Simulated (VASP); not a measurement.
# SrTiO3 (P4/mmm) in VASP: a series of runs

Runs on SrTiO3. Level: PBEsol. Tasks: single point.

Everything below comes from runs of VASP 6.6.1. Logs are shortened: lines on timing, memory, paths and dates and some standing lists are left out, and cuts for length are marked.

**1. The cell of the first run**

The structure is tetragonal, space group P4/mmm (No. 123). The conventional cell has a = 4.011 Å, b = 4.011 Å, c = 3.799 Å, α = 90.00°, β = 90.00°, γ = 90.00°. Within 3.6 Å of Sr (site symmetry 4/mmm) lie 12 O at 2.76 to 2.84 Å and 8 Ti at 3.41 Å. Within 2.5 Å of O (site symmetry 4/mmm) lie 2 Ti at 1.90 Å. O (site symmetry mmm) has 2 Ti at 2.01 Å and 4 Sr at 2.76 Å and 8 O at 2.76 to 2.84 Å within 2.9 Å. Ti (site symmetry 4/mmm) has 6 O at 1.90 to 2.01 Å within 2.5 Å.

**2. Single point, PBEsol**

Contents of INCAR:

```
PREC = Accurate ; ENCUT = 600
EDIFF = 1E-6 ; ISMEAR = 0
SIGMA = 0.1 ; LREAL = False
LASPH = True ; NELM = 120
ALGO = Normal ; ISIF = 2
LWAVE = False ; LCHARG = False
GGA = PS ; NBANDS = 28
GGA_COMPAT = False
```

Contents of KPOINTS:

```
regular mesh
0
Gamma
  4 4 6
```

Contents of POSCAR:

```
SrTiO3
1.0
    4.0106576171      0.0000000000      0.0000000000
    0.0000000000      4.0106576171      0.0000000000
    0.0000000000      0.0000000000      3.7985801259
Sr O Ti
1 3 1
Direct
    0.0000000000      0.0000000000      0.0000000000
    0.5000000000      0.5000000000      0.0000000000
    0.0000000000      0.5000000000      0.5000000000
    0.5000000000      0.0000000000      0.5000000000
    0.5000000000      0.5000000000      0.5000000000
```

Potentials or basis: VASP PAW PBE potentials, release 64 (Sr_sv, O, Ti_sv).

Started as:

```bash
$ cat potpaw_PBE.64/Sr_sv/POTCAR potpaw_PBE.64/O/POTCAR potpaw_PBE.64/Ti_sv/POTCAR > POTCAR
$ mpirun -np 1 vasp_std > vasp.out
```

OUTCAR:

```text
PREC = Accurate
   ENCUT = 600
   EDIFF = 1E-6
   ISMEAR = 0
   LREAL = False
   LASPH = True
   NELM = 120
   ISIF = 2
   GGA = PS

 ion  position               nearest neighbor table
   1  0.000  0.000  0.000-   3 2.76   4 2.76   3 2.76   4 2.76   3 2.76   3 2.76   4 2.76   4 2.76
                             2 2.84   2 2.84   2 2.84   2 2.84   5 3.41   5 3.41   5 3.41   5 3.41
   2  0.500  0.500  0.000-   5 1.90   5 1.90   1 2.84   1 2.84   1 2.84   1 2.84
   3  0.000  0.500  0.500-   5 2.01   5 2.01   1 2.76   1 2.76   1 2.76   1 2.76
   4  0.500  0.000  0.500-   5 2.01   5 2.01   1 2.76   1 2.76   1 2.76   1 2.76
   5  0.500  0.500  0.500-   2 1.90   2 1.90   4 2.01   3 2.01   4 2.01   3 2.01   1 3.41   1 3.41
                             1 3.41   1 3.41   1 3.41   1 3.41   1 3.41   1 3.41

  LATTYP: Found a simple tetragonal cell.
 ALAT       =     4.0106576171
 C/A-ratio  =     0.9471215169

  Lattice vectors:

 A1 = (   4.0106576171,   0.0000000000,   0.0000000000)
 A2 = (   0.0000000000,   4.0106576171,   0.0000000000)
 A3 = (   0.0000000000,   0.0000000000,   3.7985801259)

Analysis of symmetry for initial positions (statically):
=====================================================================
 Subroutine PRICEL returns:
 Original cell was already a primitive cell.

 Routine SETGRP: Setting up the symmetry group for a
 simple tetragonal supercell.

 Subroutine GETGRP returns: Found 16 space group operations
 (whereof 16 operations were pure point group operations)
 out of a pool of 16 trial point group operations.

The static configuration has the point symmetry D_4h.

Analysis of symmetry for dynamics (positions and initial velocities):
=====================================================================
 Subroutine PRICEL returns:
 Original cell was already a primitive cell.

 Routine SETGRP: Setting up the symmetry group for a
 simple tetragonal supercell.

 Subroutine GETGRP returns: Found 16 space group operations
 (whereof 16 operations were pure point group operations)
 out of a pool of 16 trial point group operations.

The dynamic configuration has the point symmetry D_4h.

 Subroutine INISYM returns: Found 16 space group operations
 (whereof 16 operations are pure point group operations),
 and found     1 'primitive' translations

----------------------------------------------------------------------------------------

                                     Primitive cell

  volume of cell :      61.1016

  direct lattice vectors                    reciprocal lattice vectors
     4.010657617  0.000000000  0.000000000     0.249335669  0.000000000  0.000000000
     0.000000000  4.010657617  0.000000000     0.000000000  0.249335669  0.000000000
     0.000000000  0.000000000  3.798580126     0.000000000  0.000000000  0.263256261

  length of vectors
     4.010657617  4.010657617  3.798580126     0.249335669  0.249335669  0.263256261

  position of ions in fractional coordinates (direct lattice)
     0.000000000  0.000000000  0.000000000
     0.500000000  0.500000000  0.000000000
     0.000000000  0.500000000  0.500000000
     0.500000000  0.000000000  0.500000000
     0.500000000  0.500000000  0.500000000

  ion indices of the primitive-cell ions
   primitive index   ion index
                 1           1
                 2           2
                 3           3
                 4           4
                 5           5

----------------------------------------------------------------------------------------

 KPOINTS: regular mesh

Automatic generation of k-mesh.
 Grid dimensions read from file:
 generate k-points for:    4    4    6

 Generating k-lattice:

  Cartesian coordinates                     Fractional coordinates (reciprocal lattice)
     0.062333917  0.000000000  0.000000000     0.250000000  0.000000000  0.000000000
     0.000000000  0.062333917  0.000000000     0.000000000  0.250000000  0.000000000
     0.000000000  0.000000000  0.043876043     0.000000000  0.000000000  0.166666667

  Length of vectors
     0.062333917  0.062333917  0.043876043

  Shift w.r.t. Gamma in fractional coordinates (k-lattice)
     0.000000000  0.000000000  0.000000000

 Subroutine IBZKPT returns following result:
 ===========================================

 Found     24 irreducible k-points:

 Following reciprocal coordinates:
            Coordinates               Weight
  0.000000  0.000000  0.000000      1.000000
  0.250000  0.000000  0.000000      4.000000
  0.500000  0.000000  0.000000      2.000000
  0.250000  0.250000  0.000000      4.000000
  0.500000  0.250000  0.000000      4.000000
  0.500000  0.500000  0.000000      1.000000
[... 16 lines left out ...]
  0.500000  0.250000  0.500000      4.000000
  0.500000  0.500000  0.500000      1.000000
   k-points           NKPTS =     24   k-points in BZ     NKDIM =     24   number of bands    NBANDS=     28
   number of dos      NEDOS =    301   number of ions     NIONS =      5
   total plane-waves  NPLWV =  30720
   dimension x,y,z NGX =    32 NGY =   32 NGZ =   30
   dimension x,y,z NGXF=    64 NGYF=   64 NGZF=   60
   ions per type =               1   3   1
   NGX,Y,Z   is equivalent  to a cutoff of  13.26, 13.26, 13.13 a.u.
   NGXF,Y,Z  is equivalent  to a cutoff of  26.53, 26.53, 26.26 a.u.
 SYSTEM =  unknown system
   PREC   = accura    normal or accurate (medium, high low for compatibility)
   ISTART =      0    job   : 0-new  1-cont  2-samecut
   ICHARG =      2    charge: 1-file 2-atom 10-const
   ISPIN  =      1    spin polarized calculation?
   LNONCOLLINEAR =      F non collinear calculations
   LSORBIT =      F    spin-orbit coupling
   LASPH  =      T    aspherical Exc in radial PAW
   ENCUT  =  600.0 eV  44.10 Ry    6.64 a.u.   8.01  8.01  7.59*2*pi/ulx,y,z
   NELM   =    120;   NELMIN=  2; NELMDL= -5     # of ELM steps
   EDIFF  = 0.1E-05   stopping-criterion for ELM
   LREAL  =      F    real-space projection
   EDIFFG = 0.1E-04   stopping-criterion for IOM
   NSW    =      0    number of steps for IOM
   IBRION =     -1    ionic relax: 0-MD 1-quasi-New 2-CG
   NFREE  =      0    steps in history (QN), initial steepest desc. (CG)
   ISIF   =      2    stress and relaxation
   ISYM   =      2    0-nonsym 1-usesym 2-fastsym
   POTIM  = 0.5000    time-step for ionic-motion
   TEBEG  =    0.0;   TEEND  =   0.0 temperature during run
   PSTRESS=    0.0 pullay stress
   NELECT =      40.0000    total number of electrons
   NUPDOWN=      -1.0000    fix difference up-down
   EMIN   =  10.00;   EMAX   =-10.00  energy-range for DOS
   EFERMI =   0.00;   METHOD = LEGACY
   ISMEAR =     0;   SIGMA  =   0.10  broadening in eV -4-tet -1-fermi 0-gaus
   EFERMI_NEDOS =   21; number of points for ismear=-14 and -15
   IALGO  =     38    algorithm
   IMIX   =      4    mixing-type and parameters
     AMIX     =   0.40;   BMIX     =  1.00
     AMIX_MAG =   1.60;   BMIX_MAG =  1.00
  volume/ion in A,a.u.               =      12.22        82.47
  Fermi-wavevector in a.u.,A,eV,Ry     =   1.421491  2.686228 27.492417  2.020636
  Thomas-Fermi vector in A             =   2.542295
   LORBIT       =      0    0 simple, 1 ext, 2 COOP (PROOUT), +10 PAW based schemes
   GGA     = PS    functional components
   LHFCALC =     F    Hartree Fock is set to
   AEXX    =    0.0000 exact exchange contribution
   IVDW    =     0    specifies the selected vdW correction
   LEPSILON=     F    determine dielectric tensor
   LRPA    =     F    only Hartree local field effects (RPA)
 non-spin polarized calculation
 Gauss-broadening in eV      SIGMA  =   0.10
  energy-cutoff  :      600.00
  volume of cell :       61.10
 maximum number of plane-waves:      2068
   NGX = 17   NGY = 17   NGZ = 15

 number of electron      40.0000009 magnetization

 Free energy of the ion-electron system (eV)
  ---------------------------------------------------
  ext. energy  EPLUGINS =         0.00000000
  ---------------------------------------------------
  free energy    TOTEN  =       -41.89398877 eV

  energy without entropy =      -41.89398877  energy(sigma->0) =      -41.89398877

 E-fermi :   4.4131     XC(G=0): -11.4012

 val. band max:        3.8364614918   @ k =   0.5000   0.5000   0.5000
 cond. band min:       5.5063176348   @ k =   0.0000   0.0000   0.0000
 fundamental gap:      1.6698561429
 Fermi energy:         4.4131461771

 k-point     1 :       0.0000    0.0000    0.0000
  band No.  band energies     occupation
      1     -52.4930      2.00000
      2     -28.9048      2.00000
      3     -28.8757      2.00000
      4     -28.8251      2.00000
      5     -28.8251      2.00000
      6     -13.5131      2.00000
[... 20 lines left out ...]
     27       9.3256      0.00000
     28       9.6898      0.00000

 k-point     2 :       0.2500    0.0000    0.0000
  band No.  band energies     occupation
      1     -52.4925      2.00000
      2     -28.9508      2.00000
      3     -28.8747      2.00000
      4     -28.8240      2.00000
      5     -28.7955      2.00000
      6     -13.6061      2.00000
[... 20 lines left out ...]
     27      10.1262      0.00000
     28      10.9873      0.00000

 k-point     3 :       0.5000    0.0000    0.0000
  band No.  band energies     occupation
      1     -52.4920      2.00000
      2     -28.9861      2.00000
      3     -28.8737      2.00000
      4     -28.8230      2.00000
      5     -28.7763      2.00000
      6     -13.7418      2.00000
[... 20 lines left out ...]
     27      11.0048      0.00000
     28      11.8030      0.00000

 k-point     4 :       0.2500    0.2500    0.0000
  band No.  band energies     occupation
      1     -52.4920      2.00000
      2     -28.9454      2.00000
      3     -28.8737      2.00000
      4     -28.8500      2.00000
      5     -28.7918      2.00000
      6     -13.5109      2.00000
[... 578 lines left out ...]
     27      12.0599      0.00000
     28      12.1363      0.00000

 k-point    23 :       0.5000    0.2500    0.5000
  band No.  band energies     occupation
      1     -52.4891      2.00000
      2     -28.9731      2.00000
      3     -28.8712      2.00000
      4     -28.8537      2.00000
      5     -28.8445      2.00000
      6     -12.4410      2.00000
[... 20 lines left out ...]
     27      11.7499      0.00000
     28      12.2587      0.00000

 k-point    24 :       0.5000    0.5000    0.5000
  band No.  band energies     occupation
      1     -52.4886      2.00000
      2     -28.9718      2.00000
      3     -28.8699      2.00000
      4     -28.8699      2.00000
      5     -28.8469      2.00000
      6     -12.2176      2.00000
[... 20 lines left out ...]
     27      11.5049      0.00000
     28      12.3990      0.00000

------------------------ aborting loop because EDIFF is reached ----------------------------------------

  FORCE on cell =-STRESS in cart. coord.  units (eV):
  Direction    XX          YY          ZZ          XY          YZ          ZX
  --------------------------------------------------------------------------------------
  -------------------------------------------------------------------------------------
  Total       -3.4950110     -3.4950110      1.3041257      0.0000000      0.0000000      0.0000000
  in kB      -91.6445542    -91.6445542     34.1961784      0.0000000      0.0000000      0.0000000
  external PRESSURE =     -49.6976433 kB  Pullay stress =       0.0000000 kB

 VOLUME and BASIS-vectors are now :
 -----------------------------------------------------------------------------
  energy-cutoff  :      600.00
  volume of cell :       61.10
      direct lattice vectors                 reciprocal lattice vectors
     4.010657617  0.000000000  0.000000000     0.249335669  0.000000000  0.000000000
     0.000000000  4.010657617  0.000000000     0.000000000  0.249335669  0.000000000
     0.000000000  0.000000000  3.798580126     0.000000000  0.000000000  0.263256261

 POSITION                                       TOTAL-FORCE (eV/Angst)
 -----------------------------------------------------------------------------------
      0.00000      0.00000      0.00000         0.000000      0.000000      0.000000
      2.00533      2.00533      0.00000         0.000000      0.000000      0.000000
      0.00000      2.00533      1.89929         0.000000      0.000000      0.000000
      2.00533      0.00000      1.89929         0.000000      0.000000      0.000000
      2.00533      2.00533      1.89929         0.000000      0.000000      0.000000
 -----------------------------------------------------------------------------------
    total drift:                                0.000000     -0.000000     -0.000000

  FREE ENERGIE OF THE ION-ELECTRON SYSTEM (eV)
  ---------------------------------------------------
  free  energy   TOTEN  =       -41.8939887677 eV

  energy  without entropy=      -41.8939887677  energy(sigma->0) =      -41.89398877
```

Run time: 64 s. Hardware: 1 thread of Intel Xeon 8481C, shared host; peak memory 0.21 GiB.

Results:

- Free energy: -41.8940 eV
- Pressure: -5.0 GPa
- Band gap on the k mesh: 1.67 eV (least direct gap 2.03 eV)

Stress tensor (GPa, compression positive):
```
-9.16  0.00  0.00
 0.00 -9.16  0.00
 0.00  0.00  3.42
```

Caveat: the stress differs along the axes, from -9 to 3 GPa; the PAW data sets were made with another functional, which shifts forces and pressure a little.

(Part 1 of 2 ends here.)
